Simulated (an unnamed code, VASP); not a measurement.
# InCl3 (InCl3 monolayer): VASP beside the unnamed code, part 2 of 2

Wanted: the spread between two codes on one cell, functional and k mesh. Of the first pair: The structure shown is the start of the unnamed-code relaxation below; VASP solves that cell, so the two are compared at the walk's first step.

VASP 6.6.1 and the unnamed code.

So far: The structure; the unnamed code: relaxation, PBE with D3(BJ); VASP: single point, PBE with D3(BJ), start cell, pair 1.

## Step 3: VASP: single point, PBE with D3(BJ), start cell, pair 1 (continued)

Level of this step: PBE with D3(BJ); plane waves and PAW (Cl, In_d) (VASP).

Numbers of over 12 decimals in the logs are rounded to 6 here.

OUTCAR, selected parts (step 3):

```text
ion  position               nearest neighbor table
   1  0.640  0.000  0.462-   8 2.38   7 2.38
   2  0.000  0.640  0.462-   8 2.38   7 2.38
   3  0.360  0.360  0.462-   7 2.38   8 2.38
   4  0.360  0.000  0.538-   7 2.38   8 2.38
   5  1.000  0.360  0.538-   7 2.38   8 2.38
   6  0.640  0.640  0.538-   8 2.38   7 2.38
   7  0.333  0.667  0.500-   5 2.38   3 2.38   2 2.38   6 2.38   4 2.38   1 2.38   8 3.49   8 3.49
                             8 3.49
   8  0.667  0.333  0.500-   2 2.38   6 2.38   5 2.38   3 2.38   1 2.38   4 2.38   7 3.49   7 3.49
                             7 3.49

  LATTYP: Found a hexagonal cell.
 ALAT       =     6.0515000000
 C/A-ratio  =     6.0413920516

 Subroutine GETGRP returns: Found 12 space group operations
 (whereof 12 operations were pure point group operations)

The static configuration has the point symmetry D_3d.

 Found      7 irreducible k-points:

   k-points           NKPTS =      7   k-points in BZ     NKDIM =      7   number of bands    NBANDS=     42

   dimension x,y,z NGX =    40 NGY =   40 NGZ =  240
   dimension x,y,z NGXF=    80 NGYF=   80 NGZF=  480

   ENCUT  =  400.0 eV  29.40 Ry    5.42 a.u.   9.87  9.87 59.62*2*pi/ulx,y,z

   NELECT =      68.0000    total number of electrons

 k-points in reciprocal lattice and weights: Automatic mesh
   0.00000000  0.00000000  0.00000000       0.028
   0.16666667  0.00000000  0.00000000       0.167
   0.33333333  0.00000000  0.00000000       0.167
   0.50000000  0.00000000  0.00000000       0.083
   0.16666667  0.16666667  0.00000000       0.167
   0.33333333  0.16666667  0.00000000       0.333
   0.33333333  0.33333333  0.00000000       0.056

 dipolmoment           0.000000      0.000000     -0.000000 electrons x Angstroem

 average (electrostatic) potential at core
       1 -99.9765       2 -99.9765       3 -99.9765       4 -99.9765       5 -99.9765
       6 -99.9765       7-105.4736       8-105.4736

 E-fermi :  -3.7376

 k-point     1 :       0.0000    0.0000    0.0000
  band No.  band energies     occupation
    ...
     30      -6.8834      2.00000
     31      -6.5764      2.00000
     32      -6.5764      2.00000
     33      -6.3510      2.00000
     34      -6.3510      2.00000
     35      -1.1242      0.00000
     36      -0.9704      0.00000
     37       0.8148      0.00000
     38       1.2647      0.00000
     39       1.3142      0.00000
    ...

 k-point     2 :       0.1667    0.0000    0.0000
  band No.  band energies     occupation
    ...
     30      -6.8010      2.00000
     31      -6.7540      2.00000
     32      -6.7005      2.00000
     33      -6.4477      2.00000
     34      -6.3754      2.00000
     35      -0.9502      0.00000
     36      -0.9064      0.00000
     37       1.1096      0.00000
     38       1.2969      0.00000
     39       1.4450      0.00000
    ...

 k-point     3 :       0.3333    0.0000    0.0000
  band No.  band energies     occupation
    ...
     30      -6.7772      2.00000
     31      -6.7074      2.00000
     32      -6.6657      2.00000
     33      -6.5551      2.00000
     34      -6.5186      2.00000
     35      -0.9787      0.00000
     36      -0.5995      0.00000
     37       1.3653      0.00000
     38       1.5415      0.00000
     39       1.6779      0.00000
    ...

 Edisp (eV)   -1.36490

  Total      18.10600    18.10600    16.13656    -0.00000     0.00000     0.00000
  in kB      25.01937    25.01937    22.29794    -0.00000     0.00000     0.00000
  external pressure =       24.11 kB  Pullay stress =        0.00 kB

  energy-cutoff  :      400.00
  volume of cell :     1159.46
      direct lattice vectors                 reciprocal lattice vectors
     6.051500000  0.000000000  0.000000000     0.165248286  0.095406137  0.000000000
    -3.025750000  5.240753000  0.000000000     0.000000000  0.190812274  0.000000000
     0.000000000  0.000000000 36.559484000     0.000000000  0.000000000  0.027352684

 POSITION                                       TOTAL-FORCE (eV/Angst)
 -----------------------------------------------------------------------------------
      3.87296      0.00000     16.90000         1.304270      0.000000     -1.965832
     -1.93648      3.35408     16.90000        -0.652135      1.129531     -1.965832
      1.08927      1.88667     16.90000        -0.652135     -1.129531     -1.965832
      2.17854      0.00000     19.65948        -1.304270     -0.000000      1.965832
      4.96223      1.88667     19.65948         0.652135     -1.129531      1.965832
      1.93648      3.35408     19.65948         0.652135      1.129531      1.965832
     -0.00000      3.49384     18.27974        -0.000000      0.000000      0.000000
      3.02575      1.74692     18.27974        -0.000000     -0.000000      0.000000
 -----------------------------------------------------------------------------------
    total drift:                               -0.000000     -0.000000     -0.000000

  FREE ENERGIE OF THE ION-ELECTRON SYSTEM (eV)
  ---------------------------------------------------
  free  energy   TOTEN  =       -24.4756265041 eV

  energy  without entropy=      -24.4756265041  energy(sigma->0) =      -24.47562650

 vacuum level on the upper side and lower side of the slab         1.531         1.531

 total charge
# of ion       s       p       d       tot
------------------------------------------
    1        1.608   3.579   0.000   5.187
    2        1.608   3.579   0.000   5.187
    3        1.608   3.579   0.000   5.187
    4        1.608   3.579   0.000   5.187
    5        1.608   3.579   0.000   5.187
    6        1.608   3.579   0.000   5.187
    7        0.701   0.790  10.082  11.573
    8        0.701   0.790  10.082  11.573
--------------------------------------------------
tot         11.050  23.053  20.163  54.266

[... 3 further parts left out ...]
```

## Step 4: Differences

Known differences besides the potentials themselves: the unnamed code cuts the interaction across the vacuum, VASP repeats the sheet with a dipole correction (LDIPOL); the cutoff is 420 eV in the unnamed code and 400 eV in VASP. Total energies have different zeros and are not compared.

Forces (eV/Å; atoms numbered as in POSCAR):

```tsv
atom	unnamed code x, y, z	VASP x, y, z
Cl1	1.304, 0.000, -1.967	1.304, 0.000, -1.966
Cl2	-0.652, 1.129, -1.967	-0.652, 1.130, -1.966
Cl3	-0.652, -1.129, -1.967	-0.652, -1.130, -1.966
Cl4	-1.304, 0.000, 1.967	-1.304, 0.000, 1.966
Cl5	0.652, -1.129, 1.967	0.652, -1.130, 1.966
Cl6	0.652, 1.129, 1.967	0.652, 1.130, 1.966
In7	0.000, 0.000, 0.000	0.000, 0.000, 0.000
In8	0.000, 0.000, 0.000	0.000, 0.000, 0.000
```

The forces differ by 0.5 meV/Å r.m.s., which is 0.0 % of the r.m.s. force of 1.180 eV/Å (both taken over all components). Where the cell holds vacuum, a pressure given here is an average over it and none of the material.

## Step 5: unnamed code: relaxation, PBE with D3(BJ)

This run makes the geometry at which the two programs are then compared.

The structure compared here is the end of the unnamed-code relaxation.

This is the run of step 2 again, met here at its other cell.

## Step 6: VASP: single point, PBE with D3(BJ), relaxed cell, pair 2

The same cell, functional, mesh and smearing now go to VASP, with its own data sets.

File INCAR:

```
SYSTEM = InCl3
PREC = Accurate
ENCUT = 400
EDIFF = 1E-06
NELM = 120
ISMEAR = -1
SIGMA = 0.05
LREAL = .FALSE.
ALGO = Normal
GGA = PE
IVDW = 12
NBANDS = 42
LORBIT = 11
LWAVE = .FALSE.
LCHARG = .FALSE.
ISIF = 2
LDIPOL = .TRUE.
IDIPOL = 3
DIPOL = 0.5 0.5 0.5
LVHAR = .TRUE.
LASPH = .TRUE.
GGA_COMPAT = .FALSE.
EFERMI = MIDGAP
NELMDL = -8
KPAR = 2
```

File POSCAR:

```
InCl3
1.0
    6.4692978076      0.0000000000      0.0000000000
   -3.2346489038      5.6025762460      0.0000000000
    0.0000000000      0.0000000000     36.5594840013
Cl In
6 2
Direct
    0.6460749125      0.0000000000      0.4601071263
    0.0000000000      0.6460749125      0.4601071263
    0.3539250875      0.3539250875      0.4601071263
    0.3539250875      0.0000000000      0.5398928737
    0.0000000000      0.3539250875      0.5398928737
    0.6460749125      0.6460749125      0.5398928737
    0.3333333333      0.6666666667      0.5000000000
    0.6666666667      0.3333333333      0.5000000000
```

File KPOINTS:

```
Automatic mesh
0
Gamma
6 6 1
0 0 0
```

The projector-augmented-wave data sets are Cl and In_d (PBE family, release 64).

The run is started by

```bash
mpirun -np 2 vasp_std
```

What it wrote:

```text
[... set-up lines as in an earlier step ...]
 entering main loop
       N       E                     dE             d eps       ncg     rms          rms(c)
DAV:   1     0.586297509397E+03    0.58630E+03   -0.20431E+04   740   0.920E+02
DAV:   2     0.109770385361E+03   -0.47653E+03   -0.46419E+03   842   0.243E+02
DAV:   3    -0.195230637574E+02   -0.12929E+03   -0.12875E+03   728   0.132E+02
DAV:   4    -0.262528782811E+02   -0.67298E+01   -0.67115E+01   766   0.418E+01
[...]
DAV:  22    -0.249886434813E+02   -0.71721E-05   -0.23725E-07   488   0.648E-03    0.162E-03
DAV:  23    -0.249886470313E+02   -0.35500E-05   -0.17208E-07   488   0.212E-03    0.415E-04
DAV:  24    -0.249886479903E+02   -0.95895E-06   -0.47360E-08   504   0.200E-03
   1 F= -.26137122E+02 E0= -.26137122E+02  d E =-.232389E-17
```

Parts of OUTCAR (step 6):

```text
 Edisp (eV)   -1.14847

  Total      -0.12837    -0.12837    -0.12272    -0.00000    -0.00000     0.00000
  in kB      -0.15521    -0.15521    -0.14838    -0.00000    -0.00000     0.00000
  external pressure =       -0.15 kB  Pullay stress =        0.00 kB

 POSITION                                       TOTAL-FORCE (eV/Angst)
 -----------------------------------------------------------------------------------
      4.17965      0.00000     16.82128         0.000437     -0.000000     -0.000288
     -2.08983      3.61968     16.82128        -0.000218      0.000378     -0.000288
      1.14482      1.98289     16.82128        -0.000218     -0.000378     -0.000288
      2.28965      0.00000     19.73820        -0.000437      0.000000      0.000288
     -1.14482      1.98289     19.73820         0.000218     -0.000378      0.000288
      2.08983      3.61968     19.73820         0.000218      0.000378      0.000288
     -0.00000      3.73505     18.27974         0.000000     -0.000000      0.000000
      3.23465      1.86753     18.27974         0.000000      0.000000      0.000000
 -----------------------------------------------------------------------------------
    total drift:                               -0.000000      0.000000     -0.000000

  FREE ENERGIE OF THE ION-ELECTRON SYSTEM (eV)
  ---------------------------------------------------
  free  energy   TOTEN  =       -26.1371222584 eV

  energy  without entropy=      -26.1371222584  energy(sigma->0) =      -26.13712226

[... 1 part as in an earlier step ...]

[... 2 further parts left out ...]
[key lines of the parts left out:]
E-fermi :  -4.8635
```

## Step 7: Differences

Both answers:

```tsv
quantity	unnamed code	VASP	difference
gap on the k mesh (eV)	3.860	3.874	-0.014
```

A gap on the mesh is an upper bound, since the band edges may lie between its points. Where the cell holds vacuum, a pressure given here is an average over it and none of the material.

## Step 8: Summary of results

```json
{
  "r.m.s. force difference (single point, PBE with D3(BJ), start cell, pair 1)": "0.042 % of the r.m.s. force",
  "difference in gap on the k mesh (single point, PBE with D3(BJ), relaxed cell, pair 2)": "-0.014 eV"
}
```

**Reading.** The difference in gap on the k mesh is -0.014 eV (single point, PBE with D3(BJ), relaxed cell, pair 2), within the 0.08 eV picked in this series as the mark of a large difference. Such differences can come from data sets, numerical settings and the points named under the comparisons, not from the functional's error against experiment.

[Lines on the potential files, build, host, timing and source positions are cut from VASP's logs without a mark.]

[Logs are printed without paths, hosts, clocks, repeated set-up lines and the standing remarks that a program may print on its own settings, such as how far it seeks lower states.]

[Hosts, paths, dates, database ids (printed as entryN), source tags and the programs' standing remarks are cut or masked in the printed files.]

[VASP runs that did not converge can be left out without a line of their own.]
